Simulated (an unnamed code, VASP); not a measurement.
## SnPt in two plane-wave programs

Aim: how closely do two programs agree when they are given the same cell, functional and k mesh? The cell is generated by rule, not measured, and may not be a known phase. The cell is taken from a series of runs on this material, whose earlier steps may have relaxed, scaled, displaced or heated it; both programs get it as it stands.

Calculated with the unnamed code; plane waves, with VASP 6.6.1 beside it; PBE.

The structure was built from a prototype and need not be the compound's stable phase.

**1. The structure**

The structure is orthorhombic, space group Pmma (No. 51). Conventional cell: a = 4.780 Å, b = 3.304 Å, c = 4.925 Å, α = 90.00°, β = 90.00°, γ = 90.00°. Nearest to Pt lie 8 Sn at 2.86 to 3.07 Å and 2 Pt at 3.10 Å. Nearest to Sn lie 8 Pt at 2.86 to 3.07 Å. Farther neighbours are not listed.

Structure file:

```xyz
4
Lattice="-3.3041 0.0000 0.0000 0.0000 -3.3800 -3.3801 0.0000 -3.4827 3.4828" Properties=species:S:1:pos:R:3 pbc="T T T"
Pt    0.0000   -3.2587   -0.1214
Pt    0.0000   -3.5527   -3.2073
Sn   -1.6520   -1.8272    1.8272
Sn   -1.6520   -5.0869    1.7069
```

**2. VASP: zone-centre phonons, PBE**

Second derivatives magnify differences that forces hide, and they need a tight electronic threshold.

Lines of VASP's logs that name or quote its potential files are left out.

Input file INCAR:

```
SYSTEM = SnPt
PREC = Accurate
ENCUT = 500
EDIFF = 1E-08
NELM = 120
ISMEAR = 1
SIGMA = 0.15
LREAL = .FALSE.
ALGO = Normal
GGA = PE
NBANDS = 30
LASPH = .TRUE.
LORBIT = 11
LWAVE = .FALSE.
LCHARG = .FALSE.
ISIF = 2
IBRION = 8
GGA_COMPAT = .FALSE.
KPAR = 2
```

Input file POSCAR:

```
SnPt
1.0
   -3.3040771976      0.0000000000      0.0000000000
    0.0000000000     -3.3799943767     -3.3800975387
    0.0000000000     -3.4826874269      3.4827905890
Pt Sn
2 2
Direct
    0.0000000000      0.5000116902      0.4504043196
    0.0000000000      0.9999883098      0.0495956804
    0.5000000000      0.0000037205      0.5246418939
    0.5000000000      0.4999962795      0.9753581061
```

Input file KPOINTS:

```
Automatic mesh
0
Gamma
12 8 8
0 0 0
```

PAW data sets: Pt and Sn_d (PBE family, release 64).

Started as:

```bash
mpirun -np 2 vasp_std
```

Numbers of over 12 decimals in the logs are rounded to 6 here.

The log of the run:

```text
[banner, memory and clock lines left out]
running    2 mpi-ranks, on    1 nodes
 distrk:  each k-point on    1 cores,    2 groups
 distr:  one band on    1 cores,    1 groups

 POSCAR found type information on POSCAR PtSn
 POSCAR found :  2 types and       4 ions
 LDA part: xc-table for (Slater+PW92), standard interpolation
 POSCAR, INCAR and KPOINTS ok, starting setup
 FFT: planning ... GRIDC
 FFT: planning ... GRID_SOFT
 FFT: planning ... GRID
 WAVECAR not read
 entering main loop
       N       E                     dE             d eps       ncg     rms          rms(c)
DAV:   1     0.482499755221E+03    0.48250E+03   -0.22562E+04 14966   0.235E+03
DAV:   2     0.405001387997E+02   -0.44200E+03   -0.42423E+03 14652   0.608E+02
DAV:   3    -0.185761597559E+02   -0.59076E+02   -0.55517E+02 16092   0.173E+02
DAV:   4    -0.211788020718E+02   -0.26026E+01   -0.25347E+01 16668   0.381E+01
DAV:   5    -0.212624979940E+02   -0.83696E-01   -0.83673E-01 18840   0.711E+00    0.953E+00
DAV:   6    -0.208752668042E+02    0.38723E+00   -0.14791E+00 15756   0.817E+00    0.497E+00
DAV:   7    -0.208050686316E+02    0.70198E-01   -0.14992E-01 18436   0.401E+00    0.274E+00
DAV:   8    -0.207859990140E+02    0.19070E-01   -0.58987E-02 17178   0.187E+00    0.342E-01
DAV:   9    -0.207851745664E+02    0.82445E-03   -0.38678E-03 18532   0.725E-01    0.146E-01
DAV:  10    -0.207851019464E+02    0.72620E-04   -0.69850E-04 16354   0.244E-01    0.269E-02
DAV:  11    -0.207851031327E+02   -0.11863E-05   -0.20917E-05 16944   0.370E-02    0.809E-03
DAV:  12    -0.207851039006E+02   -0.76784E-06   -0.27351E-06 18428   0.155E-02    0.274E-03
DAV:  13    -0.207851035986E+02    0.30200E-06   -0.20429E-07 17754   0.371E-03    0.786E-04
DAV:  14    -0.207851035511E+02    0.47470E-07   -0.14690E-08 10038   0.102E-03    0.250E-04
DAV:  15    -0.207851035806E+02   -0.29439E-07   -0.16886E-09  8190   0.382E-04    0.470E-05
DAV:  16    -0.207851035792E+02    0.13160E-08   -0.48564E-10  7962   0.234E-04
   1 F= -.20785104E+02 E0= -.20785131E+02  d E =0.835255E-04
 Linear response reoptimize wavefunctions to high precision
DAV:   1    -0.207851035727E+02    0.65074E-08   -0.29394E-10  7902   0.224E-04
DAV:   2    -0.207851035727E+02   -0.54570E-11   -0.10281E-10  7704   0.885E-05
 Linear response DOF=           6
 Linear response progress:
  Degree of freedom:   1/  6
       N       E                     dE             d eps       ncg     rms          rms(c)
RMM:   1    -0.251647536666E+00   -0.25165E+00   -0.23987E-01 40905   0.220E+00
RMM:   2    -0.251582706140E+00    0.64831E-04   -0.75855E-03 39396   0.398E-01    0.764E-02
RMM:   3    -0.251955354689E+00   -0.37265E-03   -0.13595E-04 43379   0.802E-02    0.460E-02
RMM:   4    -0.252489395137E+00   -0.53404E-03   -0.13826E-04 43994   0.532E-02    0.918E-03
RMM:   5    -0.252468751777E+00    0.20643E-04   -0.22701E-06 43703   0.102E-02    0.717E-03
RMM:   6    -0.252427716562E+00    0.41035E-04   -0.59466E-06 44413   0.928E-03    0.232E-03
RMM:   7    -0.252427622045E+00    0.94516E-07   -0.19721E-07 43983   0.245E-03    0.110E-03
RMM:   8    -0.252430160396E+00   -0.25384E-05   -0.22843E-07 44377   0.176E-03    0.525E-04
RMM:   9    -0.252421812835E+00    0.83476E-05   -0.30727E-08 44387   0.543E-04    0.832E-05
RMM:  10    -0.252421034128E+00    0.77871E-06    0.29409E-08 48813   0.140E-04    0.351E-05
RMM:  11    -0.252421031906E+00    0.22215E-08    0.52696E-09 44988   0.432E-05    0.131E-05
 first order change of Fermi-energy  -0.51941E-03
 force on displaced ion       1 direction 1 :  -0.822  -0.001   0.001
 Linear response progress:
  Degree of freedom:   2/  6
       N       E                     dE             d eps       ncg     rms          rms(c)
RMM:   1    -0.268915583027E+00   -0.26892E+00   -0.24716E-01 25198   0.229E+00
RMM:   2    -0.267044349827E+00    0.18712E-02   -0.65418E-03 23850   0.415E-01    0.828E-02
RMM:   3    -0.267373398483E+00   -0.32905E-03   -0.19450E-04 26283   0.975E-02    0.498E-02
RMM:   4    -0.267710667219E+00   -0.33727E-03   -0.89978E-05 26620   0.483E-02    0.186E-02
RMM:   5    -0.267782903754E+00   -0.72237E-04   -0.17678E-05 26946   0.188E-02    0.618E-03
RMM:   6    -0.267768308693E+00    0.14595E-04   -0.76779E-07 26733   0.472E-03    0.375E-03
RMM:   7    -0.267741808141E+00    0.26501E-04   -0.88884E-07 26761   0.428E-03    0.792E-04
RMM:   8    -0.267737495499E+00    0.43126E-05   -0.11078E-07 26841   0.134E-03    0.369E-04
RMM:   9    -0.267732547781E+00    0.49477E-05   -0.10145E-07 27268   0.358E-04    0.989E-05
RMM:  10    -0.267731604960E+00    0.94282E-06   -0.27194E-07 29928   0.144E-04    0.468E-05
RMM:  11    -0.267731763486E+00   -0.15853E-06   -0.77758E-09 28068   0.544E-05    0.161E-05
RMM:  12    -0.267731868246E+00   -0.10476E-06    0.22499E-08 30242   0.268E-05    0.468E-06
RMM:  13    -0.267731897257E+00   -0.29012E-07   -0.60304E-09 27790   0.113E-05    0.170E-06
RMM:  14    -0.267731915346E+00   -0.18088E-07   -0.25201E-09 24558   0.906E-06    0.266E-07
RMM:  15    -0.267731919350E+00   -0.40047E-08   -0.24042E-09 12968   0.782E-06    0.850E-08
 first order change of Fermi-energy  -0.10557E+00
 force on displaced ion       1 direction 2 :   0.000  -2.338  -0.046
 Linear response progress:
  Degree of freedom:   3/  6
       N       E                     dE             d eps       ncg     rms          rms(c)
RMM:   1    -0.268915854976E+00   -0.26892E+00   -0.24715E-01 25200   0.229E+00
RMM:   2    -0.267046003625E+00    0.18699E-02   -0.65127E-03 23850   0.415E-01    0.828E-02
RMM:   3    -0.267374478921E+00   -0.32848E-03   -0.19351E-04 26344   0.973E-02    0.498E-02
RMM:   4    -0.267714086122E+00   -0.33961E-03   -0.89374E-05 26613   0.483E-02    0.184E-02
RMM:   5    -0.267784280658E+00   -0.70195E-04   -0.17219E-05 26951   0.186E-02    0.618E-03
RMM:   6    -0.267769593285E+00    0.14687E-04   -0.81241E-07 26719   0.471E-03    0.374E-03
RMM:   7    -0.267743015449E+00    0.26578E-04   -0.90156E-07 26772   0.429E-03    0.792E-04
RMM:   8    -0.267738760996E+00    0.42545E-05   -0.10558E-07 26835   0.134E-03    0.369E-04
RMM:   9    -0.267733795633E+00    0.49654E-05   -0.15408E-07 27259   0.359E-04    0.993E-05
RMM:  10    -0.267732840675E+00    0.95496E-06   -0.30413E-07 29923   0.144E-04    0.469E-05
RMM:  11    -0.267733003189E+00   -0.16251E-06   -0.57025E-08 28045   0.548E-05    0.160E-05
RMM:  12    -0.267733106390E+00   -0.10320E-06    0.22915E-09 30249   0.269E-05    0.464E-06
RMM:  13    -0.267733134758E+00   -0.28368E-07   -0.35790E-09 27528   0.114E-05    0.169E-06
RMM:  14    -0.267733152894E+00   -0.18136E-07    0.16800E-09 24564   0.912E-06    0.277E-07
RMM:  15    -0.267733156920E+00   -0.40258E-08   -0.15290E-09 13168   0.791E-06    0.857E-08
 first order change of Fermi-energy   0.10549E+00
 force on displaced ion       1 direction 3 :   0.000  -0.049  -2.338
 Linear response progress:
  Degree of freedom:   4/  6
       N       E                     dE             d eps       ncg     rms          rms(c)
RMM:   1    -0.206431444117E+00   -0.20643E+00    0.72623E-01 27578   0.120E+01
RMM:   2    -0.211671095983E+00   -0.52397E-02   -0.15443E-02 42384   0.819E-01    0.546E-02
RMM:   3    -0.211613836178E+00    0.57260E-04   -0.11349E-03 43550   0.203E-01    0.265E-02
RMM:   4    -0.211379207021E+00    0.23463E-03   -0.96408E-05 46289   0.644E-02    0.120E-02
RMM:   5    -0.211286519394E+00    0.92688E-04   -0.99386E-06 45494   0.193E-02    0.410E-03
RMM:   6    -0.211264343919E+00    0.22175E-04   -0.10345E-06 46144   0.688E-03    0.120E-03
RMM:   7    -0.211265159386E+00   -0.81547E-06   -0.16740E-07 46564   0.226E-03    0.972E-04
RMM:   8    -0.211267706771E+00   -0.25474E-05   -0.32975E-08 46919   0.953E-04    0.234E-04
RMM:   9    -0.211267902688E+00   -0.19592E-06    0.20730E-08 47591   0.435E-04    0.441E-05
RMM:  10    -0.211267851371E+00    0.51317E-07    0.22970E-08 51062   0.196E-04    0.199E-05
RMM:  11    -0.211267812897E+00    0.38474E-07    0.14566E-08 48387   0.103E-04    0.975E-06
RMM:  12    -0.211267777137E+00    0.35760E-07    0.14754E-08 50296   0.571E-05    0.369E-06
RMM:  13    -0.211267746483E+00    0.30655E-07    0.68860E-09 45225   0.355E-05    0.188E-06
RMM:  14    -0.211267727280E+00    0.19203E-07    0.51483E-09 41039   0.243E-05    0.417E-07
RMM:  15    -0.211267724422E+00    0.28574E-08    0.28184E-09 29579   0.175E-05    0.235E-07
 first order change of Fermi-energy   0.76358E-04
 force on displaced ion       3 direction 1 :  -1.199  -0.001   0.001
 Linear response progress:
  Degree of freedom:   5/  6
       N       E                     dE             d eps       ncg     rms          rms(c)
RMM:   1    -0.218738912153E+00   -0.21874E+00    0.75344E-01 16979   0.122E+01
RMM:   2    -0.224630257012E+00   -0.58913E-02   -0.17623E-02 26153   0.875E-01    0.731E-02
RMM:   3    -0.224555844065E+00    0.74413E-04   -0.14038E-03 26835   0.229E-01    0.345E-02
RMM:   4    -0.224302271759E+00    0.25357E-03   -0.10485E-04 28562   0.783E-02    0.156E-02
RMM:   5    -0.224216599126E+00    0.85673E-04   -0.46101E-05 27646   0.248E-02    0.864E-03
RMM:   6    -0.224175091114E+00    0.41508E-04   -0.11157E-05 27775   0.107E-02    0.309E-03
RMM:   7    -0.224160670542E+00    0.14421E-04   -0.12510E-05 28305   0.379E-03    0.668E-04
RMM:   8    -0.224163468278E+00   -0.27977E-05   -0.73171E-07 28947   0.142E-03    0.303E-04
RMM:   9    -0.224164878444E+00   -0.14102E-05   -0.30052E-06 29436   0.599E-04    0.131E-04
RMM:  10    -0.224164422236E+00    0.45621E-06   -0.94092E-08 29876   0.287E-04    0.299E-05
RMM:  11    -0.224164306226E+00    0.11601E-06    0.10800E-07 30847   0.142E-04    0.128E-05
RMM:  12    -0.224164166761E+00    0.13947E-06    0.23864E-07 29456   0.782E-05    0.630E-06
RMM:  13    -0.224164118436E+00    0.48325E-07    0.16540E-07 30494   0.444E-05    0.376E-06
RMM:  14    -0.224164116684E+00    0.17511E-08    0.82885E-08 29244   0.257E-05    0.659E-07
 first order change of Fermi-energy   0.12693E-01
 force on displaced ion       3 direction 2 :   0.000  -3.982   0.113
 Linear response progress:
  Degree of freedom:   6/  6
       N       E                     dE             d eps       ncg     rms          rms(c)
RMM:   1    -0.218738419880E+00   -0.21874E+00    0.75346E-01 16979   0.122E+01
RMM:   2    -0.224629625950E+00   -0.58912E-02   -0.17619E-02 26153   0.875E-01    0.731E-02
RMM:   3    -0.224555853714E+00    0.73772E-04   -0.14099E-03 26832   0.229E-01    0.345E-02
RMM:   4    -0.224302917857E+00    0.25294E-03   -0.11665E-04 28536   0.784E-02    0.156E-02
RMM:   5    -0.224218166438E+00    0.84751E-04   -0.51172E-05 27625   0.250E-02    0.884E-03
RMM:   6    -0.224174558526E+00    0.43608E-04   -0.14218E-05 27735   0.108E-02    0.308E-03
RMM:   7    -0.224160109603E+00    0.14449E-04   -0.14836E-05 28347   0.380E-03    0.665E-04
RMM:   8    -0.224162741173E+00   -0.26316E-05   -0.17672E-06 28950   0.142E-03    0.302E-04
RMM:   9    -0.224164080802E+00   -0.13396E-05   -0.33238E-06 29450   0.600E-04    0.130E-04
RMM:  10    -0.224163643203E+00    0.43760E-06   -0.30945E-07 29843   0.289E-04    0.298E-05
RMM:  11    -0.224163488949E+00    0.15425E-06    0.19600E-07 30889   0.143E-04    0.128E-05
RMM:  12    -0.224163360855E+00    0.12809E-06    0.19606E-07 29473   0.788E-05    0.632E-06
RMM:  13    -0.224163308507E+00    0.52348E-07    0.11802E-07 30483   0.450E-05    0.372E-06
RMM:  14    -0.224163307743E+00    0.76462E-09    0.80265E-08 29369   0.263E-05    0.689E-07
 first order change of Fermi-energy  -0.12685E-01
 force on displaced ion       3 direction 3 :   0.000   0.114  -3.980
 Linear response finished
```

(Part 1 of 2 ends here.)

[Lines on the potential files, build, host, timing and source positions are cut from VASP's logs without a mark.]

[Logs are printed without paths, hosts, clocks, repeated set-up lines and the standing remarks that a program may print on its own settings, such as how far it seeks lower states.]

[Hosts, paths, dates, database ids (printed as entryN), source tags and the programs' standing remarks are cut or masked in the printed files.]

[VASP runs that did not converge can be left out without a line of their own.]
